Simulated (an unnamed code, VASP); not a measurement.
# SnS2 (1T-SnS2, 2 layers, AA stacking) in two plane-wave programs, part 2 of 3

Wanted: the spread between two codes on one cell, functional and k mesh. Of the first pair: The structure shown is the start of the unnamed-code relaxation below; VASP solves that cell, so the two are compared at the walk's first step.

VASP 6.6.1 and the unnamed code.

So far: The starting structure; the unnamed code: relaxation, PBE with D3(BJ).

### Step 3. VASP: single point, PBE with D3(BJ), start cell, pair 1

Level of this step: PBE with D3(BJ); plane waves and PAW (S, Sn_d) (VASP).

The same cell, functional, mesh and smearing now go to VASP, with its own data sets.

Lines of VASP's logs that name or quote its potential files are left out.

INCAR

```
SYSTEM = SnS2
PREC = Accurate
ENCUT = 400
EDIFF = 1E-06
NELM = 120
ISMEAR = -1
SIGMA = 0.05
LREAL = .FALSE.
ALGO = Normal
GGA = PE
IVDW = 12
NBANDS = 32
LORBIT = 11
LWAVE = .FALSE.
LCHARG = .FALSE.
ISIF = 2
LDIPOL = .TRUE.
IDIPOL = 3
DIPOL = 0.5 0.5 0.5
LVHAR = .TRUE.
LASPH = .TRUE.
GGA_COMPAT = .FALSE.
EFERMI = MIDGAP
NELMDL = -8
KPAR = 2
```

POSCAR

```
SnS2
1.0
    3.7000000000      0.0000000000      0.0000000000
   -1.8500000000      3.2042940000      0.0000000000
    0.0000000000      0.0000000000     23.9303340000
S Sn
4 2
Direct
    0.6666666667      0.3333333333      0.3551977168
    0.3333333333      0.6666666667      0.4310498550
    0.6666666667      0.3333333333      0.5689501450
    0.3333333333      0.6666666667      0.6448022832
    0.0000000000      0.0000000000      0.3931237650
    0.0000000000      0.0000000000      0.6068761932
```

KPOINTS

```
Automatic mesh
0
Gamma
12 12 1
0 0 0
```

The projector-augmented-wave data sets are S and Sn_d (PBE family, release 64).

On the command line:

```bash
> mpirun -np 2 vasp_std
```

Numbers of over 12 decimals in the logs are rounded to 6 here.

The log of the run:

```text
[banner, memory and clock lines left out]
running    2 mpi-ranks, on    1 nodes
 distrk:  each k-point on    1 cores,    2 groups
 distr:  one band on    1 cores,    1 groups

 POSCAR found type information on POSCAR S Sn
 POSCAR found :  2 types and       6 ions
 LDA part: xc-table for (Slater+PW92), standard interpolation
 POSCAR, INCAR and KPOINTS ok, starting setup
 FFT: planning ... GRIDC
 FFT: planning ... GRID_SOFT
 FFT: planning ... GRID
 WAVECAR not read
 entering main loop
       N       E                     dE             d eps       ncg     rms          rms(c)
DAV:   1     0.471776997944E+03    0.47178E+03   -0.21414E+04  1344   0.132E+03
DAV:   2     0.408103343249E+02   -0.43097E+03   -0.42068E+03  1520   0.338E+02
DAV:   3    -0.182817855316E+02   -0.59092E+02   -0.58131E+02  1480   0.151E+02
DAV:   4    -0.208642835508E+02   -0.25825E+01   -0.25749E+01  1592   0.350E+01
DAV:   5    -0.209485669226E+02   -0.84283E-01   -0.84255E-01  1872   0.566E+00
DAV:   6    -0.209501809638E+02   -0.16140E-02   -0.16139E-02  1800   0.707E-01
DAV:   7    -0.209502271461E+02   -0.46182E-04   -0.46181E-04  1904   0.115E-01
DAV:   8    -0.209502280290E+02   -0.88290E-06   -0.88289E-06  1640   0.159E-02    0.209E+01
DAV:   9    -0.193667699992E+02    0.15835E+01   -0.27881E+00  1680   0.177E+01    0.136E+01
DAV:  10    -0.192482573736E+02    0.11851E+00   -0.23968E+00  1904   0.100E+01    0.240E+00
DAV:  11    -0.191718602413E+02    0.76397E-01   -0.61344E-01  1624   0.760E+00    0.104E+00
DAV:  12    -0.191735921457E+02   -0.17319E-02   -0.23840E-02  1648   0.106E+00    0.633E-01
DAV:  13    -0.191731320953E+02    0.46005E-03   -0.52117E-03  1768   0.103E+00    0.607E-01
DAV:  14    -0.191730938374E+02    0.38258E-04   -0.11109E-03  1616   0.223E-01    0.357E-01
[...]
DAV:  22    -0.191732852325E+02   -0.18143E-04   -0.98624E-07  1000   0.117E-02    0.238E-03
DAV:  23    -0.191732910479E+02   -0.58154E-05   -0.16228E-06  1168   0.391E-03    0.196E-03
DAV:  24    -0.191732932930E+02   -0.22451E-05   -0.11525E-07  1040   0.193E-03    0.387E-03
DAV:  25    -0.191732977878E+02   -0.44948E-05   -0.12385E-07  1008   0.160E-03    0.422E-03
DAV:  26    -0.191733016639E+02   -0.38761E-05   -0.10401E-07   992   0.133E-03    0.750E-04
DAV:  27    -0.191733037400E+02   -0.20761E-05   -0.97126E-08   992   0.202E-03    0.440E-04
DAV:  28    -0.191733051745E+02   -0.14345E-05   -0.46164E-08   968   0.189E-03    0.822E-04
DAV:  29    -0.191733054457E+02   -0.27123E-06   -0.10177E-08  1008   0.506E-04
   1 F= -.20990849E+02 E0= -.20990849E+02  d E =-.300811E-07
```

Parts of OUTCAR (step 3):

```text
ion  position               nearest neighbor table
   1  0.667  0.333  0.355-   5 2.32   5 2.32   5 2.32
   2  0.333  0.667  0.431-   5 2.32   5 2.32   5 2.32
   3  0.667  0.333  0.569-   6 2.32   6 2.32   6 2.32
   4  0.333  0.667  0.645-   6 2.32   6 2.32   6 2.32
   5  0.000  0.000  0.393-   1 2.32   1 2.32   1 2.32   2 2.32   2 2.32   2 2.32
   6  0.000  0.000  0.607-   3 2.32   3 2.32   3 2.32   4 2.32   4 2.32   4 2.32

  LATTYP: Found a hexagonal cell.
 ALAT       =     3.7000000000
 C/A-ratio  =     6.4676578378

 Subroutine GETGRP returns: Found 12 space group operations
 (whereof 12 operations were pure point group operations)

The static configuration has the point symmetry D_3d.

 Found     19 irreducible k-points:

   k-points           NKPTS =     19   k-points in BZ     NKDIM =     19   number of bands    NBANDS=     32

   dimension x,y,z NGX =    24 NGY =   24 NGZ =  160
   dimension x,y,z NGXF=    48 NGYF=   48 NGZF=  320

   ENCUT  =  400.0 eV  29.40 Ry    5.42 a.u.   6.03  6.03 39.02*2*pi/ulx,y,z

   NELECT =      52.0000    total number of electrons

 k-points in reciprocal lattice and weights: Automatic mesh
   0.00000000  0.00000000  0.00000000       0.007
   0.08333333  0.00000000  0.00000000       0.042
   0.16666667  0.00000000  0.00000000       0.042
   0.25000000  0.00000000  0.00000000       0.042
   0.33333333  0.00000000  0.00000000       0.042
   0.41666667  0.00000000  0.00000000       0.042
   0.50000000  0.00000000  0.00000000       0.021
   0.08333333  0.08333333  0.00000000       0.042
   0.16666667  0.08333333  0.00000000       0.083
[...]
0.33333333  0.25000000  0.00000000       0.083
   0.33333333  0.33333333  0.00000000       0.014

 dipolmoment           0.000000      0.000000      0.000007 electrons x Angstroem

 average (electrostatic) potential at core
       1 -91.5514       2 -91.5513       3 -91.5513       4 -91.5513       5-107.5300
       6-107.5299

 E-fermi :   0.2320

 k-point     1 :       0.0000    0.0000    0.0000
  band No.  band energies     occupation
    ...
     22      -3.0151      2.00000
     23      -2.9845      2.00000
     24      -2.9845      2.00000
     25      -2.2688      2.00000
     26      -1.7414      2.00000
     27       0.9089      0.00000
     28       1.1469      0.00000
     29       2.8565      0.00000
     30       2.9767      0.00000
     31       3.8389      0.00000
    ...

 k-point     2 :       0.0833    0.0000    0.0000
  band No.  band energies     occupation
    ...
     22      -2.8395      2.00000
     23      -2.4228      2.00000
     24      -2.3978      2.00000
     25      -1.6980      2.00000
     26      -1.2904      2.00000
     27       1.4094      0.00000
     28       1.5482      0.00000
     29       2.9350      0.00000
     30       2.9975      0.00000
     31       3.8128      0.00000
    ...

 k-point     3 :       0.1667    0.0000    0.0000
  band No.  band energies     occupation
    ...
     22      -2.8326      2.00000
     23      -1.8538      2.00000
     24      -1.8085      2.00000
     25      -1.2124      2.00000
     26      -0.8113      2.00000
     27       2.0085      0.00000
     28       2.0591      0.00000
     29       3.0118      0.00000
     30       3.1737      0.00000
     31       4.1763      0.00000
    ...

 Edisp (eV)   -1.81754

  Total      36.15174    36.15174    21.63109     0.00000     0.00000    -0.00000
  in kB     204.15357   204.15357   122.15356     0.00000     0.00000    -0.00000
  external pressure =      176.82 kB  Pullay stress =        0.00 kB

  energy-cutoff  :      400.00
  volume of cell :      283.72
      direct lattice vectors                 reciprocal lattice vectors
     3.700000000  0.000000000  0.000000000     0.270270270  0.156040613  0.000000000
    -1.850000000  3.204294000  0.000000000     0.000000000  0.312081226  0.000000000
     0.000000000  0.000000000 23.930334000     0.000000000  0.000000000  0.041787967

 POSITION                                       TOTAL-FORCE (eV/Angst)
 -----------------------------------------------------------------------------------
      1.85000      1.06810      8.50000         0.000000      0.000000     -6.107748
     -0.00000      2.13620     10.31517         0.000000     -0.000000      6.147523
      1.85000      1.06810     13.61517         0.000000     -0.000000     -6.147523
     -0.00000      2.13620     15.43033        -0.000000      0.000000      6.107748
      0.00000      0.00000      9.40758         0.000000      0.000000      0.065424
      0.00000      0.00000     14.52275        -0.000000      0.000000     -0.065424
 -----------------------------------------------------------------------------------
    total drift:                               -0.000000      0.000000      0.001227

  FREE ENERGIE OF THE ION-ELECTRON SYSTEM (eV)
  ---------------------------------------------------
  free  energy   TOTEN  =       -20.9908485996 eV

  energy  without entropy=      -20.9908485695  energy(sigma->0) =      -20.99084858

 vacuum level on the upper side and lower side of the slab         5.244         5.244

 total charge
# of ion       s       p       d       tot
------------------------------------------
    1        1.360   2.537   0.000   3.897
    2        1.361   2.537   0.000   3.898
    3        1.361   2.537   0.000   3.898
    4        1.360   2.537   0.000   3.897
    5        1.025   1.410  10.378  12.813
    6        1.025   1.410  10.378  12.813
--------------------------------------------------
tot          7.493  12.967  20.757  41.217

[... 3 further parts left out ...]
```

### Step 4. Differences

Known differences besides the potentials themselves: the cutoff is 420 eV in the unnamed code and 400 eV in VASP. Total energies have different zeros and are not compared.

Forces (eV/Å; atoms numbered as in POSCAR):

```
atom       unnamed x, y, z          VASP x, y, z
  S1  0.000, 0.000, -6.130  0.000, 0.000, -6.108
  S2   0.000, 0.000, 6.170   0.000, 0.000, 6.148
  S3  0.000, 0.000, -6.170  0.000, 0.000, -6.148
  S4   0.000, 0.000, 6.130   0.000, 0.000, 6.108
 Sn5   0.000, 0.000, 0.067   0.000, 0.000, 0.065
 Sn6  0.000, 0.000, -0.067  0.000, 0.000, -0.065
```

The forces differ by 10 meV/Å r.m.s., which is 0.4 % of the r.m.s. force of 2.889 eV/Å (both taken over all components). Where the cell holds vacuum, a pressure given here is an average over it and none of the material.

### Step 5. The unnamed code: relaxation, PBE with D3(BJ)

This run makes the geometry at which the two programs are then compared.

The structure compared here is the end of the unnamed-code relaxation.

This is the run of step 2 again, met here at its other cell.

### Step 6. VASP: single point, PBE with D3(BJ), cell relaxed in part, pair 2

The same cell, functional, mesh and smearing now go to VASP, with its own data sets.

Edit INCAR of step 3 so:

```diff
@@ -2,3 +2,3 @@
 PREC = Accurate
-ENCUT = 400
+ENCUT = 500
 EDIFF = 1E-06
```

POSCAR

```
SnS2
1.0
    3.6674381429      0.0000000000      0.0000000000
   -1.8337190714      3.1760945985      0.0000000000
    0.0000000000      0.0000000000     23.9303336853
S Sn
4 2
Direct
    0.6666666667      0.3333333333      0.3166456729
    0.3333333333      0.6666666667      0.4404351549
    0.6666666667      0.3333333333      0.5595648179
    0.3333333333      0.6666666667      0.6833542955
    0.0000000000      0.0000000000      0.3786003044
    0.0000000000      0.0000000000      0.6213997545
```

KPOINTS is that of step 3.

On the command line:

```bash
> mpirun -np 2 vasp_std
```

The log of the run:

```text
[... set-up lines as in an earlier step ...]
 entering main loop
       N       E                     dE             d eps       ncg     rms          rms(c)
DAV:   1     0.475906783385E+03    0.47591E+03   -0.23190E+04  1336   0.153E+03
DAV:   2     0.357978501484E+02   -0.44011E+03   -0.43049E+03  1472   0.368E+02
DAV:   3    -0.244111489055E+02   -0.60209E+02   -0.59216E+02  1472   0.152E+02
DAV:   4    -0.272689414128E+02   -0.28578E+01   -0.28429E+01  1536   0.368E+01
[...]
DAV:  20    -0.263623195724E+02   -0.47442E-05   -0.29658E-07  1064   0.466E-03    0.322E-03
DAV:  21    -0.263623289007E+02   -0.93283E-05   -0.86848E-07  1088   0.327E-03    0.216E-03
DAV:  22    -0.263623297207E+02   -0.82000E-06   -0.45251E-08  1056   0.138E-03
   1 F= -.28032132E+02 E0= -.28032132E+02  d E =-.579484E-07
```

Parts of OUTCAR (step 6):

```text
 Edisp (eV)   -1.66980

  Total      -0.12791    -0.12791    -0.07704    -0.00000     0.00000     0.00000
  in kB      -0.73522    -0.73522    -0.44279    -0.00000     0.00000     0.00000
  external pressure =       -0.64 kB  Pullay stress =        0.00 kB

 POSITION                                       TOTAL-FORCE (eV/Angst)
 -----------------------------------------------------------------------------------
      1.83372      1.05870      7.57744         0.000000      0.000000      0.006829
     -0.00000      2.11740     10.53976         0.000000      0.000000     -0.004289
      1.83372      1.05870     13.39057        -0.000000     -0.000000      0.004289
     -0.00000      2.11740     16.35290         0.000000      0.000000     -0.006829
      0.00000      0.00000      9.06003         0.000000     -0.000000     -0.006911
      0.00000      0.00000     14.87030        -0.000000      0.000000      0.006911
 -----------------------------------------------------------------------------------
    total drift:                                0.000000      0.000000     -0.000121

  FREE ENERGIE OF THE ION-ELECTRON SYSTEM (eV)
  ---------------------------------------------------
  free  energy   TOTEN  =       -28.0321321280 eV

  energy  without entropy=      -28.0321320701  energy(sigma->0) =      -28.03213210

[... 1 part as in an earlier step ...]

[... 2 further parts left out ...]
[key lines of the parts left out:]
E-fermi :  -0.4205
```

### Step 7. Side by side

What differs besides the data sets and the points named for the pairs above, as far as they apply: the cutoff is 420 eV in the unnamed code and 500 eV in VASP; the unnamed code's pressure holds a Pulay correction, VASP's none. Total energies have different zeros and are not compared.

Both answers:

```
              quantity  unnamed  VASP  difference
        pressure (GPa)    0.00  -0.06       +0.06
gap on the k mesh (eV)   1.518  1.516      +0.002
```

The largest component of a force difference here is 7 meV/Å. A gap on the mesh is an upper bound, since the band edges may lie between its points. Where the cell holds vacuum, a pressure given here is an average over it and none of the material.

[end of part 2 of 3]

[Lines on the potential files, build, host, timing and source positions are cut from VASP's logs without a mark.]

[Logs are printed without paths, hosts, clocks, repeated set-up lines and the standing remarks that a program may print on its own settings, such as how far it seeks lower states.]

[Hosts, paths, dates, database ids (printed as entryN), source tags and the programs' standing remarks are cut or masked in the printed files.]

[VASP runs that did not converge can be left out without a line of their own.]
